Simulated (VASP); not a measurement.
# NbO2 (space group I4_1/amd): computed properties

Method: LDA (Ceperley-Alder, Perdew-Zunger), VASP's LDA PAW potentials (set 64) (plane waves; VASP).

```json
{
 "space_group": "I4_1/amd (141)",
 "cell": "a = b = 3.9790 Å, c = 8.6395 Å, α = β = γ = 90.00°",
 "volume_per_atom": "11.40 Å³/atom",
 "band gap (over mesh and band path)": "none (metal, semimetal or under 0.01 eV)",
 "density": "6.07 g/cm³"
}
```

```
CELL_PARAMETERS angstrom
     -1.98952     1.98952     4.31975
      1.98952    -1.98952     4.31975
      1.98952     1.98952    -4.31975
ATOMIC_POSITIONS crystal
  Nb 0.00000 0.00000 0.00000
  Nb 0.75000 0.25000 0.50000
  O  0.99593 0.49593 0.50000
  O  0.24593 0.24593 0.00000
  O  0.75407 0.75407 0.00000
  O  0.50407 0.00407 0.50000
```

The structure comes from a computed database's NbO2 entry (I4_1/amd); how it stands against other phases isn't given here. It was relaxed first, which changed the volume by -6 %. Symmetry was kept, so distortions that lower it aren't found.
